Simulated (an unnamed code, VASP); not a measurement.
# SbSeI (1T SbSeI monolayer) in two plane-wave programs, part 2 of 2

One calculation is typed for both programs; each brings its own data sets. How far apart do they land? Of the first pair: The structure shown is the start of the unnamed-code relaxation below; VASP solves that cell, so the two are compared at the walk's first step.

VASP 6.6.1 and the unnamed code.

So far: Starting point; the unnamed code: relaxation, PBE; VASP: single point, PBE, start cell, pair 1.

## 3. VASP: single point, PBE, start cell, pair 1 (continued)

Level of this step: VASP Kohn-Sham DFT of a periodic cell, PBE, VASP PAW PBE potentials, recommended; plane waves and PAW (Sb, Se, I) (VASP).

Numbers of over 12 decimals in the logs are rounded to 6 here.

OUTCAR, selected parts (step 3):

```text
 ion  position               nearest neighbor table
   1  0.000  0.000  0.507-   2 2.54   2 2.54   2 2.54   3 2.72   3 2.72   3 2.72
   2  0.333  0.667  0.593-   1 2.54   1 2.54   1 2.54
   3  0.667  0.333  0.401-   1 2.72   1 2.72   1 2.72

----------------------------------------------------------------------------------------

  volume of cell :     189.0965

  direct lattice vectors                    reciprocal lattice vectors
     3.683820000  0.000000000  0.000000000     0.271457346  0.156725957  0.000000000
    -1.841910000  3.190282000  0.000000000     0.000000000  0.313451914  0.000000000
     0.000000000  0.000000000 16.090000000     0.000000000  0.000000000  0.062150404

 Following reciprocal coordinates:
            Coordinates               Weight
  0.000000  0.000000  0.000000      1.000000
  0.200000 -0.000000  0.000000      6.000000
  0.400000 -0.000000  0.000000      6.000000
  0.200000  0.200000  0.000000      6.000000
  0.400000  0.200000  0.000000      6.000000
   k-points           NKPTS =      5   k-points in BZ     NKDIM =      5   number of bands    NBANDS=     16
   number of dos      NEDOS =    301   number of ions     NIONS =      3
   total plane-waves  NPLWV =  94080
   dimension x,y,z NGX =    28 NGY =   28 NGZ =  120
   dimension x,y,z NGXF=    56 NGYF=   56 NGZF=  240
   ions per type =               1   1   1
   NGX,Y,Z   is equivalent  to a cutoff of  12.64, 12.64, 12.40 a.u.
   NGXF,Y,Z  is equivalent  to a cutoff of  25.27, 25.27, 24.80 a.u.
 SYSTEM =  SbSeI
   PREC   = accura    normal or accurate (medium, high low for compatibility)
   ISTART =      0    job   : 0-new  1-cont  2-samecut
   ICHARG =      2    charge: 1-file 2-atom 10-const
   ISPIN  =      1    spin polarized calculation?
   LNONCOLLINEAR =      F non collinear calculations
   LSORBIT =      F    spin-orbit coupling
   LASPH  =      T    aspherical Exc in radial PAW
   ENCUT  =  520.0 eV  38.22 Ry    6.18 a.u.   6.85  6.85 29.92*2*pi/ulx,y,z
   NELM   =    100;   NELMIN=  2; NELMDL= -5     # of ELM steps
   EDIFF  = 0.1E-05   stopping-criterion for ELM
   LREAL  =      F    real-space projection
   EDIFFG = 0.1E-04   stopping-criterion for IOM
   NSW    =      0    number of steps for IOM
   IBRION =     -1    ionic relax: 0-MD 1-quasi-New 2-CG
   NFREE  =      0    steps in history (QN), initial steepest desc. (CG)
   ISIF   =      2    stress and relaxation
   ISYM   =      2    0-nonsym 1-usesym 2-fastsym
   POTIM  = 0.5000    time-step for ionic-motion
   TEBEG  =    0.0;   TEEND  =   0.0 temperature during run
   PSTRESS=    0.0 pullay stress
   NELECT =      18.0000    total number of electrons
   NUPDOWN=      -1.0000    fix difference up-down
   EMIN   =  10.00;   EMAX   =-10.00  energy-range for DOS
   EFERMI =   0.00;   METHOD = LEGACY
   ISMEAR =    -1;   SIGMA  =   0.05  broadening in eV -4-tet -1-fermi 0-gaus
   EFERMI_NEDOS =   21; number of points for ismear=-14 and -15
   IALGO  =     38    algorithm
   IMIX   =      4    mixing-type and parameters
     AMIX     =   0.40;   BMIX     =  1.00
     AMIX_MAG =   1.60;   BMIX_MAG =  1.00
  volume/ion in A,a.u.               =      63.03       425.36
  Fermi-wavevector in a.u.,A,eV,Ry     =   0.747488  1.412548  7.602106  0.558739
  Thomas-Fermi vector in A             =   1.843555
   LORBIT       =      0    0 simple, 1 ext, 2 COOP (PROOUT), +10 PAW based schemes
   GGA     = PE    functional components
   LHFCALC =     F    Hartree Fock is set to
   AEXX    =    0.0000 exact exchange contribution
   IVDW    =     0    specifies the selected vdW correction
   LEPSILON=     F    determine dielectric tensor
   LRPA    =     F    only Hartree local field effects (RPA)
[...]
NGX is ok and might be reduce to    28
   NGX = 13   NGY = 13   NGZ = 59

 number of electron      18.0000000 magnetization

 Free energy of the ion-electron system (eV)
  ---------------------------------------------------
  PAW double counting   =      1537.56493696    -1444.19384327
  entropy T*S    EENTRO =        -0.00000477
  ext. energy  EPLUGINS =         0.00000000
  ---------------------------------------------------
  free energy    TOTEN  =        -7.32105150 eV

  energy without entropy =       -7.32104672  energy(sigma->0) =       -7.32104911

 E-fermi :   1.0401

 val. band max:        0.4417687868   @ k =   0.2000   0.2000   0.0000
 cond. band min:       1.5358785033   @ k =   0.0000   0.0000   0.0000
 fundamental gap:      1.0941097165
 Fermi energy:         1.0400798125

 k-point     1 :       0.0000    0.0000    0.0000
  band No.  band energies     occupation
      1     -16.3755      2.00000
      2     -14.1527      2.00000
      3      -7.8854      2.00000
      4      -3.0131      2.00000
      5      -2.3122      2.00000
      6      -2.3122      2.00000
      7      -1.5588      2.00000
      8      -1.5588      2.00000
      9       0.0722      2.00000
     10       1.5359      0.00010
     11       2.4824      0.00000
     12       2.4824      0.00000
     13       3.9758      0.00000
     14       4.6536      0.00000
     15       5.5257      0.00000
     16       6.7522      0.00000

 k-point     2 :       0.2000   -0.0000    0.0000
  band No.  band energies     occupation
      1     -15.8673      2.00000
      2     -13.8187      2.00000
      3      -8.1251      2.00000
      4      -5.0228      2.00000
      5      -3.5852      2.00000
      6      -3.4483      2.00000
      7      -2.6107      2.00000
      8      -1.4850      2.00000
      9       0.3807      2.00000
     10       2.4162      0.00000
     11       3.4249      0.00000
     12       3.8109      0.00000
     13       4.4076      0.00000
     14       5.1231      0.00000
     15       5.5155      0.00000
     16       6.3645      0.00000

 k-point     3 :       0.4000   -0.0000    0.0000
  band No.  band energies     occupation
      1     -14.5218      2.00000
      2     -13.3591      2.00000
      3      -9.7492      2.00000
      4      -6.7559      2.00000
      5      -4.5625      2.00000
      6      -4.4430      2.00000
      7      -2.4261      2.00000
      8      -1.8662      2.00000
      9      -1.1385      2.00000
     10       2.4388      0.00000
     11       3.3289      0.00000
     12       4.1026      0.00000
     13       4.2384      0.00000
     14       6.2026      0.00000
     15       7.0591      0.00000
     16       7.8210      0.00000

------------------------ aborting loop because EDIFF is reached ----------------------------------------

  FORCE on cell =-STRESS in cart. coord.  units (eV):
  Direction    XX          YY          ZZ          XY          YZ          ZX
  --------------------------------------------------------------------------------------
  augment   -58.89245   -58.89244   -58.37790     0.00001    -0.00000     0.00000
  -------------------------------------------------------------------------------------
  Total       16.2668960     16.2668990     14.5552585      0.0000000      0.0000000      0.0000000
  in kB      137.8261906    137.8262163    123.3238247      0.0000000      0.0000000      0.0000000
  external PRESSURE =     132.9920772 kB  Pullay stress =       0.0000000 kB

 VOLUME and BASIS-vectors are now :
 -----------------------------------------------------------------------------
  energy-cutoff  :      520.00
  volume of cell :      189.10
      direct lattice vectors                 reciprocal lattice vectors
     3.683820000  0.000000000  0.000000000     0.271457346  0.156725957  0.000000000
    -1.841910000  3.190282000  0.000000000     0.000000000  0.313451914  0.000000000
     0.000000000  0.000000000 16.090000000     0.000000000  0.000000000  0.062150404

 POSITION                                       TOTAL-FORCE (eV/Angst)
 -----------------------------------------------------------------------------------
      0.00000      0.00000      8.15078        -0.000000      0.000000      1.922744
     -0.00000      2.12685      9.53604        -0.000000      0.000000      3.654913
      1.84191      1.06343      6.44818         0.000000     -0.000000     -5.577656
 -----------------------------------------------------------------------------------
    total drift:                               -0.000002      0.000000      0.000014

  FREE ENERGIE OF THE ION-ELECTRON SYSTEM (eV)
  ---------------------------------------------------
  free  energy   TOTEN  =        -7.3210514958 eV

  energy  without entropy=       -7.3210467238  energy(sigma->0) =       -7.32104911

[... 2 further parts left out ...]
```

## 4. Comparison

Known differences besides the potentials themselves: the data sets hold 48 valence electrons in the unnamed code (on its default PAW (the set named soft_2) files) and 18 in VASP; the cutoff is 420 eV in the unnamed code and 520 eV in VASP. Total energies have different zeros and are not compared.

Forces (eV/Å; atoms numbered as in POSCAR):

```
atom       unnamed x, y, z          VASP x, y, z
 Sb1   0.000, 0.000, 1.951   0.000, 0.000, 1.923
 Se2   0.000, 0.000, 3.581   0.000, 0.000, 3.655
  I3  0.000, 0.000, -5.532  0.000, 0.000, -5.578
```

The forces differ by 30 meV/Å r.m.s., which is 1.3 % of the r.m.s. force of 2.313 eV/Å (both taken over all components). Where the cell holds vacuum, a pressure given here is an average over it and none of the material.

## 5. The unnamed code: relaxation, PBE

This run makes the geometry at which the two programs are then compared.

The structure compared here is the end of the unnamed-code relaxation.

This is the run of step 2 again, met here at its other cell.

## 6. VASP: single point, PBE, cell relaxed in part, pair 2

The same cell, functional, mesh and smearing now go to VASP, with its own data sets.

INCAR reads:

```
PREC     = Accurate       # precision mode
ENCUT    = 520            # plane-wave cutoff, eV
EDIFF    = 1E-7           # SCF threshold, eV
ISMEAR   = -1             # smearing method
SIGMA    = 0.05           # smearing width, eV
LREAL    = F              # projectors in reciprocal space
LASPH    = T              # aspherical terms in the spheres
NELM     = 80             # most SCF steps
ALGO     = Normal         # electronic algorithm
ISIF     = 2              # what is computed and relaxed
LWAVE    = F              # write WAVECAR
LCHARG   = F              # write CHGCAR
GGA      = PE             # functional
NBANDS   = 16             # bands
```

POSCAR reads:

```
SbSeI
1.0
    4.1628689416      0.0000000000      0.0000000000
   -2.0814344708      3.6051502560      0.0000000000
    0.0000000000      0.0000000000     16.0900000000
Sb Se I
1 1 1
Direct
    0.0000000000      0.0000000000      0.5132818864
    0.3333333333      0.6666666667      0.6048500481
    0.6666666667      0.3333333333      0.3818680655
```

KPOINTS reads:

```
Automatic mesh
0
Gamma
  5 5 1
```

PAW data sets: Sb, Se and I (PBE family, release 64).

The run is started by

```bash
mpirun -np 1 vasp_std > vasp.out
```

What it wrote:

```text
[... set-up lines as in an earlier step ...]
 entering main loop
N       E                     dE             d eps       ncg     rms          rms(c)
DAV:   1     0.112423929743E+03    0.11242E+03   -0.55891E+03   160   0.804E+02
DAV:   2     0.195610566294E+01   -0.11047E+03   -0.10281E+03   256   0.136E+02
DAV:   3    -0.100822767954E+02   -0.12038E+02   -0.11946E+02   176   0.541E+01
DAV:   4    -0.103706978250E+02   -0.28842E+00   -0.28834E+00   248   0.101E+01
[...]
DAV:  20    -0.100696145916E+02   -0.25367E-06   -0.38735E-09   168   0.202E-04    0.117E-04
DAV:  21    -0.100696147731E+02   -0.18143E-06   -0.12001E-08   152   0.248E-04    0.678E-05
DAV:  22    -0.100696147779E+02   -0.48736E-08   -0.86658E-10   176   0.815E-05
   1 F= -.10069615E+02 E0= -.10069615E+02  d E =-.308700E-06
```

Hardware: 1 MPI rank of an x86-64 processor (model not recorded), shared host.

Parts of OUTCAR (step 6):

```text
 POSITION                                       TOTAL-FORCE (eV/Angst)
 -----------------------------------------------------------------------------------
      0.00000      0.00000      8.25871        -0.000000      0.000000     -0.032261
     -0.00000      2.40343      9.73204        -0.000000      0.000000      0.011738
      2.08143      1.20172      6.14426         0.000000     -0.000000      0.020523
 -----------------------------------------------------------------------------------
    total drift:                               -0.000000      0.000000     -0.000110

  FREE ENERGIE OF THE ION-ELECTRON SYSTEM (eV)
  ---------------------------------------------------
  free  energy   TOTEN  =       -10.0696147779 eV

  energy  without entropy=      -10.0696144692  energy(sigma->0) =      -10.06961462

[... 1 further part left out ...]
[key lines of the parts left out:]
E-fermi :  -1.1410
```

## 7. Side by side

What differs besides the data sets and the points named for the pairs above, as far as they apply: the data sets hold 48 valence electrons in the unnamed code (on its default PAW (the set named soft_2) files) and 18 in VASP; the unnamed code's pressure holds a Pulay correction, VASP's none. Total energies have different zeros and are not compared.

The two programs side by side:

```csv
quantity,unnamed code,VASP,difference
pressure (GPa),0.02,0.01,+0.01
gap on the k mesh (eV),1.394,1.386,+0.008
```

The largest component of a force difference here is 18 meV/Å. A gap on the mesh is an upper bound, since the band edges may lie between its points. Where the cell holds vacuum, a pressure given here is an average over it and none of the material.

## 8. Summary of results

```yaml
r_m_s_force_difference_single_point_pbe_start_cell_pair_1: 1.3 % of the r.m.s. force
difference_in_gap_on_the_k_mesh_single_point_pbe_cell_relaxed_in_part_pair_2: 0.0082 eV
r_m_s_force_difference_single_point_pbe_cell_relaxed_in_part_pair_2: 7.7 meV/Å
```

**Reading.** The r.m.s. force difference is 7.7 meV/Å (single point, PBE, cell relaxed in part, pair 2), within the 12 meV/Å picked in this series as the mark of a large difference. The data sets hold unlike numbers of valence electrons (48 in the unnamed code and 18 in VASP), so part of the differences may come from the potentials. How closely two codes agree says nothing of how well the functional describes the real material.

[Lines on the potential files, build, host, timing and source positions are cut from VASP's logs without a mark.]

[Logs are printed without paths, hosts, clocks, repeated set-up lines and the standing remarks that a program may print on its own settings, such as how far it seeks lower states.]

[Hosts, paths, dates, database ids (printed as entryN), source tags and the programs' standing remarks are cut or masked in the printed files.]

[VASP runs that did not converge can be left out without a line of their own.]
